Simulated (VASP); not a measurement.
# Cu5C2 in VASP: a series of runs

Aim: see how the results for Cu5C2 move with the level of theory and the settings. Levels: PBE+D4, PBE+TS. Tasks: single point.

All numbers are computed with VASP 6.6.1; they aren't measurements. Logs are shortened: lines on timing, memory, paths and dates and some standing lists are left out, and cuts for length are marked.

**1. The structure**

The cell holds a slab with vacuum, 7 atoms: a = 2.556 Å, b = 2.556 Å, c = 24.448 Å, α = 90.00°, β = 90.00°, γ = 120.00°.

The cell was built by a generator and needn't be a form met in nature.

**2. Single point, PBE+D4**

File INCAR:

```
SYSTEM = Cu5C2
PREC = Accurate
ENCUT = 520
EDIFF = 1E-7
ISMEAR = -1
SIGMA = 0.05
LREAL = .FALSE.
LASPH = .TRUE.
NELM = 60
ALGO = Normal
ISIF = 2
LWAVE = .FALSE.
LCHARG = .FALSE.
GGA = PE
IVDW = 13
NBANDS = 40
```

File KPOINTS:

```
regular mesh
0
G
  12 12 1
  0 0 0
```

File POSCAR:

```
Cu5C2
1.0
    2.5560000000      0.0000000000      0.0000000000
   -1.2780000000      2.2135609321      0.0000000000
    0.0000000000      0.0000000000     24.4480000000
Cu C
5 2
Direct
    0.0000000000      0.0000000000      0.2658704188
    0.3333333333      0.6666666667      0.3512352749
    0.6666666667      0.3333333333      0.4366001309
    0.0000000000      0.0000000000      0.5219649869
    0.3333333333      0.6666666667      0.6073298429
    0.3333333333      0.6666666667      0.7341295812
    0.6666666667      0.3333333333      0.7341295812
```

Potentials or basis: VASP PAW PBE potentials, release 64 (Cu, C).

Run with:

```
cat potpaw_PBE.64/Cu/POTCAR potpaw_PBE.64/C/POTCAR > POTCAR
mpirun -np 1 vasp_std > vasp.out
```

OUTCAR:

```text
SYSTEM = Cu5C2
   PREC = Accurate
   ENCUT = 520
   EDIFF = 1E-7
   ISMEAR = -1
   LREAL = .FALSE.
   LASPH = .TRUE.
   NELM = 60
   ISIF = 2
   GGA = PE
   IVDW = 13

 ion  position               nearest neighbor table
   1  0.000  0.000  0.266-   2 2.56   2 2.56   2 2.56
   2  0.333  0.667  0.351-   3 2.56   3 2.56   3 2.56   1 2.56   1 2.56   1 2.56
   3  0.667  0.333  0.437-   2 2.56   4 2.56   2 2.56   4 2.56   4 2.56   2 2.56
   4  0.000  0.000  0.522-   5 2.56   3 2.56   5 2.56   3 2.56   5 2.56   3 2.56
   5  0.333  0.667  0.607-   4 2.56   4 2.56   4 2.56
   6  0.333  0.667  0.734-   7 1.48   7 1.48   7 1.48
   7  0.667  0.333  0.734-   6 1.48   6 1.48   6 1.48

  LATTYP: Found a hexagonal cell.
 ALAT       =     2.5560000000
 C/A-ratio  =     9.5649452269

  Lattice vectors:

 A1 = (   2.5560000000,   0.0000000000,   0.0000000000)
 A2 = (  -1.2780000000,   2.2135609321,   0.0000000000)
 A3 = (   0.0000000000,   0.0000000000,  24.4480000000)

Analysis of symmetry for initial positions (statically):
=====================================================================
 Subroutine PRICEL returns:
 Original cell was already a primitive cell.

 Routine SETGRP: Setting up the symmetry group for a
 hexagonal supercell.

 Subroutine GETGRP returns: Found  6 space group operations
 (whereof  6 operations were pure point group operations)
 out of a pool of 24 trial point group operations.

The static configuration has the point symmetry C_3v.

Analysis of symmetry for dynamics (positions and initial velocities):
=====================================================================
 Subroutine PRICEL returns:
 Original cell was already a primitive cell.

 Routine SETGRP: Setting up the symmetry group for a
 hexagonal supercell.

 Subroutine GETGRP returns: Found  6 space group operations
 (whereof  6 operations were pure point group operations)
 out of a pool of 24 trial point group operations.

The dynamic configuration has the point symmetry C_3v.

 Subroutine INISYM returns: Found  6 space group operations
 (whereof  6 operations are pure point group operations),
 and found     1 'primitive' translations

----------------------------------------------------------------------------------------

                                     Primitive cell

  volume of cell :     138.3234

  direct lattice vectors                    reciprocal lattice vectors
     2.556000000  0.000000000  0.000000000     0.391236307  0.225880387  0.000000000
    -1.278000000  2.213560932  0.000000000     0.000000000  0.451760774  0.000000000
     0.000000000  0.000000000 24.448000000     0.000000000  0.000000000  0.040903141

  length of vectors
     2.556000000  2.556000000 24.448000000     0.451760774  0.451760774  0.040903141

  position of ions in fractional coordinates (direct lattice)
     0.000000000  0.000000000  0.265870419
     0.333333333  0.666666667  0.351235275
     0.666666667  0.333333333  0.436600131
     0.000000000  0.000000000  0.521964987
     0.333333333  0.666666667  0.607329843
     0.333333333  0.666666667  0.734129581
     0.666666667  0.333333333  0.734129581

  ion indices of the primitive-cell ions
   primitive index   ion index
                 1           1
                 2           2
                 3           3
                 4           4
                 5           5
                 6           6
                 7           7

----------------------------------------------------------------------------------------

 KPOINTS: regular mesh

Automatic generation of k-mesh.
 Grid dimensions read from file:
 generate k-points for:   12   12    1

 Generating k-lattice:

  Cartesian coordinates                     Fractional coordinates (reciprocal lattice)
     0.032603026  0.018823366  0.000000000     0.083333333 -0.000000000  0.000000000
     0.000000000  0.037646731  0.000000000     0.000000000  0.083333333  0.000000000
     0.000000000  0.000000000  0.040903141     0.000000000  0.000000000  1.000000000

  Length of vectors
     0.037646731  0.037646731  0.040903141

  Shift w.r.t. Gamma in fractional coordinates (k-lattice)
     0.000000000  0.000000000  0.000000000

 Subroutine IBZKPT returns following result:
 ===========================================

 Found     19 irreducible k-points:

 Following reciprocal coordinates:
            Coordinates               Weight
  0.000000  0.000000  0.000000      1.000000
  0.083333 -0.000000  0.000000      6.000000
  0.166667  0.000000  0.000000      6.000000
  0.250000 -0.000000  0.000000      6.000000
  0.333333  0.000000  0.000000      6.000000
  0.416667  0.000000  0.000000      6.000000
[... 11 lines left out ...]
  0.333333  0.250000  0.000000     12.000000
  0.333333  0.333333  0.000000      2.000000
   k-points           NKPTS =     19   k-points in BZ     NKDIM =     19   number of bands    NBANDS=     40
   number of dos      NEDOS =    301   number of ions     NIONS =      7
   total plane-waves  NPLWV =  76800
   dimension x,y,z NGX =    20 NGY =   20 NGZ =  192
   dimension x,y,z NGXF=    40 NGYF=   40 NGZF=  384
   ions per type =               5   2
   NGX,Y,Z   is equivalent  to a cutoff of  13.01, 13.01, 13.06 a.u.
   NGXF,Y,Z  is equivalent  to a cutoff of  26.02, 26.02, 26.11 a.u.
 SYSTEM =  Cu5C2
   PREC   = accura    normal or accurate (medium, high low for compatibility)
   ISTART =      0    job   : 0-new  1-cont  2-samecut
   ICHARG =      2    charge: 1-file 2-atom 10-const
   ISPIN  =      1    spin polarized calculation?
   LNONCOLLINEAR =      F non collinear calculations
   LSORBIT =      F    spin-orbit coupling
   LASPH  =      T    aspherical Exc in radial PAW
   ENCUT  =  520.0 eV  38.22 Ry    6.18 a.u.   4.75  4.75 45.46*2*pi/ulx,y,z
   NELM   =     60;   NELMIN=  2; NELMDL= -5     # of ELM steps
   EDIFF  = 0.1E-06   stopping-criterion for ELM
   LREAL  =      F    real-space projection
   EDIFFG = 0.1E-05   stopping-criterion for IOM
   NSW    =      0    number of steps for IOM
   IBRION =     -1    ionic relax: 0-MD 1-quasi-New 2-CG
   NFREE  =      0    steps in history (QN), initial steepest desc. (CG)
   ISIF   =      2    stress and relaxation
   ISYM   =      2    0-nonsym 1-usesym 2-fastsym
   POTIM  = 0.5000    time-step for ionic-motion
   TEBEG  =    0.0;   TEEND  =   0.0 temperature during run
   PSTRESS=    0.0 pullay stress
   NELECT =      63.0000    total number of electrons
   NUPDOWN=      -1.0000    fix difference up-down
   EMIN   =  10.00;   EMAX   =-10.00  energy-range for DOS
   EFERMI =   0.00;   METHOD = LEGACY
   ISMEAR =    -1;   SIGMA  =   0.05  broadening in eV -4-tet -1-fermi 0-gaus
   EFERMI_NEDOS =   21; number of points for ismear=-14 and -15
   IALGO  =     38    algorithm
   IMIX   =      4    mixing-type and parameters
     AMIX     =   0.40;   BMIX     =  1.00
     AMIX_MAG =   1.60;   BMIX_MAG =  1.00
  volume/ion in A,a.u.               =      19.76       133.35
  Fermi-wavevector in a.u.,A,eV,Ry     =   1.259572  2.380247 21.585950  1.586523
  Thomas-Fermi vector in A             =   2.393125
   LORBIT       =      0    0 simple, 1 ext, 2 COOP (PROOUT), +10 PAW based schemes
   GGA     = PE    functional components
   LHFCALC =     F    Hartree Fock is set to
   AEXX    =    0.0000 exact exchange contribution
   IVDW    =    13    specifies the selected vdW correction
   LEPSILON=     F    determine dielectric tensor
   LRPA    =     F    only Hartree local field effects (RPA)
 non-spin polarized calculation
  energy-cutoff  :      520.00
  volume of cell :      138.32
 maximum number of plane-waves:      3748
 NGX is ok and might be reduce to    20
   NGX =  9   NGY =  9   NGZ = 91

 number of electron      63.0000004 magnetization

 Free energy of the ion-electron system (eV)
  ---------------------------------------------------
  ext. energy  EPLUGINS =         0.00000000
  ---------------------------------------------------
  free energy    TOTEN  =       -35.97117109 eV

  energy without entropy =      -35.95650584  energy(sigma->0) =      -35.96383847

 E-fermi :   1.9028     XC(G=0):  -7.4629

 val. band max:        1.8681150390   @ k =   0.1667   0.1667   0.0000
 cond. band min:       1.9460511612   @ k =   0.2500   0.0833   0.0000
 fundamental gap:      0.0779361222
 Fermi energy:         1.9028249308

 k-point     1 :       0.0000    0.0000    0.0000
  band No.  band energies     occupation
      1     -17.1306      2.00000
      2      -7.1080      2.00000
      3      -6.3165      2.00000
      4      -5.6252      2.00000
      5      -4.8143      2.00000
      6      -3.6433      2.00000
[... 32 lines left out ...]
     39       8.2540      0.00000
     40       9.1512      0.00000

 k-point     2 :       0.0833   -0.0000    0.0000
  band No.  band energies     occupation
      1     -16.9766      2.00000
      2      -6.8856      2.00000
      3      -6.1020      2.00000
      4      -5.4384      2.00000
      5      -4.6168      2.00000
      6      -3.4625      2.00000
[... 32 lines left out ...]
     39       8.4449      0.00000
     40       9.2056      0.00000

 k-point     3 :       0.1667    0.0000    0.0000
  band No.  band energies     occupation
      1     -16.5167      2.00000
      2      -6.2350      2.00000
      3      -5.4803      2.00000
      4      -4.8892      2.00000
      5      -4.0612      2.00000
      6      -3.7092      2.00000
[... 638 lines left out ...]
  band No.  band energies     occupation
      1     -11.8391      2.00000
      2     -10.0299      2.00000
      3      -7.5232      2.00000
      4      -2.2945      2.00000
      5      -2.2741      2.00000
      6      -2.1240      2.00000
[... 32 lines left out ...]
     39       8.5638      0.00000
     40       9.0805      0.00000

 k-point    19 :       0.3333    0.3333    0.0000
  band No.  band energies     occupation
      1     -10.7298      2.00000
      2     -10.7272      2.00000
      3      -8.2411      2.00000
      4      -2.0579      2.00000
      5      -2.0114      2.00000
      6      -2.0039      2.00000
[... 32 lines left out ...]
     39       7.8806      0.00000
     40       8.5206      0.00000

------------------------ aborting loop because EDIFF is reached ----------------------------------------

  DFT-D4 for vdW energy calculation

  Edisp (eV):   -2.70544

  FORCE on cell =-STRESS in cart. coord.  units (eV):
  Direction    XX          YY          ZZ          XY          YZ          ZX
  --------------------------------------------------------------------------------------
  -------------------------------------------------------------------------------------
  Total      -7.07118    -7.07118    -1.99003     0.00000     0.00000     0.00000
  in kB     -81.90436   -81.90436   -23.05018     0.00000     0.00000     0.00000
  external pressure =      -62.29 kB  Pullay stress =        0.00 kB

 VOLUME and BASIS-vectors are now :
 -----------------------------------------------------------------------------
  energy-cutoff  :      520.00
  volume of cell :      138.32
      direct lattice vectors                 reciprocal lattice vectors
     2.556000000  0.000000000  0.000000000     0.391236307  0.225880387  0.000000000
    -1.278000000  2.213560932  0.000000000     0.000000000  0.451760774  0.000000000
     0.000000000  0.000000000 24.448000000     0.000000000  0.000000000  0.040903141

 POSITION                                       TOTAL-FORCE (eV/Angst)
 -----------------------------------------------------------------------------------
      0.00000      0.00000      6.50000        -0.000000      0.000000      0.158916
     -0.00000      1.47571      8.58700        -0.000000      0.000000      0.083849
      1.27800      0.73785     10.67400         0.000000     -0.000000      0.006223
      0.00000      0.00000     12.76100        -0.000000      0.000000     -0.047578
     -0.00000      1.47571     14.84800         0.000000     -0.000000     -0.170008
     -0.00000      1.47571     17.94800        -0.000000      0.000000     -0.040684
      1.27800      0.73785     17.94800        -0.000000      0.000000      0.009282
 -----------------------------------------------------------------------------------
    total drift:                                0.000002     -0.000001      0.001045

  FREE ENERGIE OF THE ION-ELECTRON SYSTEM (eV)
  ---------------------------------------------------
  free  energy   TOTEN  =       -38.6766082535 eV

  energy  without entropy=      -38.6619430040  energy(sigma->0) =      -38.66927563
```

Run time: 1.9 min. Hardware: 1 thread of Intel Xeon 6975P-C (Granite Rapids), shared host; peak memory 0.3 GiB.

What came out:

```
Free energy                : -38.6766 eV
Largest force              : 0.170 eV/Å
Band gap on the k mesh     : none (metal or under the smearing width)
Dispersion energy per atom : -0.386 eV
```

Forces on the atoms (eV/Å):
```
Cu   0.000  0.000  0.159
Cu   0.000  0.000  0.084
Cu   0.000  0.000  0.006
Cu   0.000  0.000 -0.048
Cu   0.000  0.000 -0.170
C    0.000  0.000 -0.041
C    0.000  0.000  0.009
```

(Continued in part 2 of 2.)
